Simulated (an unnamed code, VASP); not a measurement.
# Cross-check of TaS2 between VASP and the unnamed code, part 2 of 2

Aim: how closely do two programs agree when they are given the same cell, functional and k mesh? Of the first pair: The structure shown is the start of the unnamed-code relaxation below; VASP solves that cell, so the two are compared at the walk's first step.

VASP 6.6.1 and the unnamed code.

So far: Starting point; the unnamed code: relaxation, PBEsol; VASP: single point, PBEsol, start cell, pair 1.

### Step 3. VASP: single point, PBEsol, start cell, pair 1 (continued)

Level of this step: PBEsol; plane waves and PAW (Ta_pv, S) (VASP).

Numbers of over 12 decimals in the logs are rounded to 6 here.

Parts of OUTCAR (step 3):

```text
ion  position               nearest neighbor table
   1  0.000  0.000  0.319-   2 2.47   2 2.47   2 2.47   3 2.47   3 2.47   3 2.47
   2  0.333  0.667  0.368-   1 2.47   1 2.47   1 2.47
   3  0.667  0.333  0.270-   1 2.47   1 2.47   1 2.47

  LATTYP: Found a hexagonal cell.
 ALAT       =     3.4580000000
 C/A-ratio  =     8.5648311163

 Subroutine GETGRP returns: Found 12 space group operations
 (whereof  6 operations were pure point group operations)

The static configuration has the point symmetry C_3v.
 The point group associated with its full space group is D_3d.

 Found     12 irreducible k-points:

   k-points           NKPTS =     12   k-points in BZ     NKDIM =     12   number of bands    NBANDS=     17

   dimension x,y,z NGX =    24 NGY =   24 NGZ =  196
   dimension x,y,z NGXF=    48 NGYF=   48 NGZF=  392

   ENCUT  =  400.0 eV  29.40 Ry    5.42 a.u.   5.64  5.64 48.30*2*pi/ulx,y,z

   NELECT =      23.0000    total number of electrons

 k-points in reciprocal lattice and weights: Automatic mesh
   0.00000000  0.00000000  0.00000000       0.012
   0.11111111  0.00000000  0.00000000       0.074
   0.22222222  0.00000000  0.00000000       0.074
   0.33333333 -0.00000000  0.00000000       0.074
   0.44444444  0.00000000  0.00000000       0.074
   0.11111111  0.11111111  0.00000000       0.074
   0.22222222  0.11111111  0.00000000       0.148
   0.33333333  0.11111111  0.00000000       0.148
   0.44444444  0.11111111  0.00000000       0.074
   0.22222222  0.22222222  0.00000000       0.074
   0.33333333  0.22222222  0.00000000       0.148
   0.33333333  0.33333333  0.00000000       0.025

 dipolmoment           0.000000      0.000000      0.000007 electrons x Angstroem

 average (electrostatic) potential at core
       1 -46.7179       2 -94.9772       3 -94.9773

 E-fermi :  -3.1608

 k-point     1 :       0.0000    0.0000    0.0000
  band No.  band energies     occupation
    ...
      9      -5.5127      2.00000
     10      -4.1427      2.00000
     11      -4.1427      2.00000
     12      -3.2305      1.94070
     13      -3.2305      1.94070
     14      -2.4261      0.00000
     15       0.9787      0.00000
     16       0.9787      0.00000
     17       1.2477      0.00000

 k-point     2 :       0.1111    0.0000    0.0000
  band No.  band energies     occupation
    ...
      7      -7.7434      2.00000
      8      -7.3018      2.00000
      9      -5.2870      2.00000
     10      -5.1833      2.00000
     11      -4.7117      2.00000
     12      -3.1184      0.21454
     13      -2.5972      0.00000
     14      -2.0641      0.00000
     15       0.3844      0.00000
     16       0.8928      0.00000
    ...

 k-point     3 :       0.2222    0.0000    0.0000
  band No.  band energies     occupation
    ...
      8      -7.1298      2.00000
      9      -6.9027      2.00000
     10      -5.2940      2.00000
     11      -4.9995      2.00000
     12      -3.4627      2.00000
     13      -1.8641      0.00000
     14      -1.5017      0.00000
     15       0.1810      0.00000
     16       0.8991      0.00000
     17       2.4198      0.00000

  Total       -2.1608440     -2.1608442      0.9859897     -0.0000000      0.0000000      0.0000000
  in kB      -11.2878068    -11.2878079      5.1506085     -0.0000000      0.0000000      0.0000000
  external PRESSURE =      -5.8083354 kB  Pullay stress =       0.0000000 kB

  energy-cutoff  :      400.00
  volume of cell :      306.71
      direct lattice vectors                 reciprocal lattice vectors
     3.458000000  0.000000000  0.000000000     0.289184500  0.166960740  0.000000000
    -1.729000000  2.994716000  0.000000000     0.000000000  0.333921480  0.000000000
     0.000000000  0.000000000 29.617186000     0.000000000  0.000000000  0.033764180

 POSITION                                       TOTAL-FORCE (eV/Angst)
 -----------------------------------------------------------------------------------
      0.00000      0.00000      9.45430        -0.000000      0.000000      0.000000
      0.00000      1.99648     10.90859         0.000000      0.000000      0.346894
      1.72900      0.99824      8.00000         0.000000      0.000000     -0.346894
 -----------------------------------------------------------------------------------
    total drift:                                0.000000      0.000000      0.000909

  FREE ENERGIE OF THE ION-ELECTRON SYSTEM (eV)
  ---------------------------------------------------
  free  energy   TOTEN  =       -24.3928926981 eV

  energy  without entropy=      -24.3891020161  energy(sigma->0) =      -24.39099736

 vacuum level on the upper side and lower side of the slab         2.006         2.005

 total charge
# of ion       s       p       d       tot
------------------------------------------
    1        0.309   6.209   2.247   8.765
    2        1.344   2.371   0.000   3.714
    3        1.344   2.371   0.000   3.714
--------------------------------------------------
tot          2.996  10.951   2.247  16.194

[... 3 further parts left out ...]
```

### Step 4. Side by side

Known differences besides the potentials themselves: the unnamed code cuts the interaction across the vacuum, VASP repeats the sheet with a dipole correction (LDIPOL); the data sets hold 25 valence electrons in the unnamed code (on its default PAW (the set named soft_2) files) and 23 in VASP; the cutoff is 420 eV in the unnamed code and 400 eV in VASP; the unnamed code makes its cores anew for this functional, VASP keeps those of its PBE data sets. Total energies have different zeros and are not compared.

Forces (eV/Å; atoms numbered as in POSCAR):

| atom | unnamed code x, y, z | VASP x, y, z |
| --- | --- | --- |
| Ta1 | 0.000, 0.000, 0.000 | 0.000, 0.000, 0.000 |
| S2 | 0.000, 0.000, 0.322 | 0.000, 0.000, 0.347 |
| S3 | 0.000, 0.000, -0.322 | 0.000, 0.000, -0.347 |

The forces differ by 12 meV/Å r.m.s., which is 7.1 % of the r.m.s. force of 0.164 eV/Å (both taken over all components). Where the cell holds vacuum, a pressure given here is an average over it and none of the material.

### Step 5. The unnamed code: relaxation, PBEsol

This run makes the geometry at which the two programs are then compared.

The structure compared here is the end of the unnamed-code relaxation.

This is the run of step 2 again, met here at its other cell.

### Step 6. VASP: single point, PBEsol, relaxed cell, pair 2

The same cell, functional, mesh and smearing now go to VASP, with its own data sets.

Contents of INCAR:

```
SYSTEM = TaS2
PREC = Accurate
ENCUT = 400
EDIFF = 1E-06
NELM = 120
ISMEAR = -1
SIGMA = 0.02
LREAL = .FALSE.
ALGO = Normal
GGA = PS
NBANDS = 17
LASPH = .TRUE.
LORBIT = 11
LWAVE = .FALSE.
LCHARG = .FALSE.
ISIF = 2
LDIPOL = .TRUE.
IDIPOL = 3
DIPOL = 0.5 0.5 0.319
LVHAR = .TRUE.
GGA_COMPAT = .FALSE.
NELMDL = -8
```

Contents of POSCAR:

```
TaS2
1.0
    3.3283265100      0.0000000000      0.0000000000
   -1.6641632550      2.8824153098      0.0000000000
    0.0000000000      0.0000000000     29.6171864928
Ta S
1 2
Direct
    0.0000000000      0.0000000000      0.3192165679
    0.3333333333      0.6666666667      0.3709916613
    0.6666666667      0.3333333333      0.2674414745
```

Contents of KPOINTS:

```
Automatic mesh
0
Gamma
9 9 1
0 0 0
```

The projector-augmented-wave data sets are Ta_pv and S (PBE family, release 64).

Started as:

```
$ mpirun -np 1 vasp_std
```

The log of the run:

```text
[banner, memory and clock lines left out]
running    1 mpi-ranks, on    1 nodes
[...]
[... a notice as in an earlier step ...]

 LDA part: xc-table for (Slater+PW92), standard interpolation
 POSCAR, INCAR and KPOINTS ok, starting setup
[...]
entering main loop
       N       E                     dE             d eps       ncg     rms          rms(c)
DAV:   1     0.124941344161E+03    0.12494E+03   -0.89977E+03   512   0.783E+02
DAV:   2    -0.115261189169E+02   -0.13647E+03   -0.13350E+03   534   0.187E+02
DAV:   3    -0.258064631675E+02   -0.14280E+02   -0.14222E+02   588   0.613E+01
DAV:   4    -0.260195624773E+02   -0.21310E+00   -0.21258E+00   582   0.912E+00
[...]
DAV:  23    -0.245085860022E+02   -0.59995E-05   -0.20897E-07   469   0.131E-03    0.282E-04
DAV:  24    -0.245085903972E+02   -0.43950E-05   -0.13010E-07   425   0.925E-04    0.315E-04
DAV:  25    -0.245085910305E+02   -0.63328E-06   -0.71442E-09   402   0.375E-04
   1 F= -.24508591E+02 E0= -.24506620E+02  d E =-.394254E-02
```

From OUTCAR (step 6):

```text
  Total        0.0264505      0.0264505      0.0482010     -0.0000000      0.0000000      0.0000000
  in kB        0.1491485      0.1491485      0.2717942     -0.0000000      0.0000000      0.0000000
  external PRESSURE =       0.1900304 kB  Pullay stress =       0.0000000 kB

 POSITION                                       TOTAL-FORCE (eV/Angst)
 -----------------------------------------------------------------------------------
      0.00000      0.00000      9.45430         0.000000      0.000000     -0.000000
     -0.00000      1.92161     10.98773         0.000000     -0.000000      0.023227
      1.66416      0.96081      7.92086        -0.000000      0.000000     -0.023227
 -----------------------------------------------------------------------------------
    total drift:                               -0.000000      0.000000     -0.000065

  FREE ENERGIE OF THE ION-ELECTRON SYSTEM (eV)
  ---------------------------------------------------
  free  energy   TOTEN  =       -24.5085910305 eV

  energy  without entropy=      -24.5046484954  energy(sigma->0) =      -24.50661976

[... 1 part as in an earlier step ...]

[... 2 further parts left out ...]
[key lines of the parts left out:]
E-fermi :  -3.0068
```

### Step 7. Side by side

What differs besides the data sets and the points named for the pairs above, as far as they apply: the data sets hold 25 valence electrons in the unnamed code (on its default PAW (the set named soft_2) files) and 23 in VASP. Total energies have different zeros and are not compared.

The largest component of a force difference here is 23 meV/Å. Where the cell holds vacuum, a pressure given here is an average over it and none of the material.

### Step 8. Outcome

```
r.m.s. force difference (single point, PBEsol, start cell, pair 1)   : 12 meV/Å
r.m.s. force difference (single point, PBEsol, relaxed cell, pair 2) : 11 meV/Å
```

The r.m.s. force difference is 12 meV/Å (single point, PBEsol, start cell, pair 1), at about the 12 meV/Å picked in this series as the mark of a large difference. The data sets hold unlike numbers of valence electrons (25 in the unnamed code and 23 in VASP), so part of the differences may come from the potentials. How closely two codes agree says nothing of how well the functional describes the real material.

[Lines on the potential files, build, host, timing and source positions are cut from VASP's logs without a mark.]

[Logs are printed without paths, hosts, clocks, repeated set-up lines and the standing remarks that a program may print on its own settings, such as how far it seeks lower states.]

[Hosts, paths, dates, database ids (printed as entryN), source tags and the programs' standing remarks are cut or masked in the printed files.]

[VASP runs that did not converge can be left out without a line of their own.]
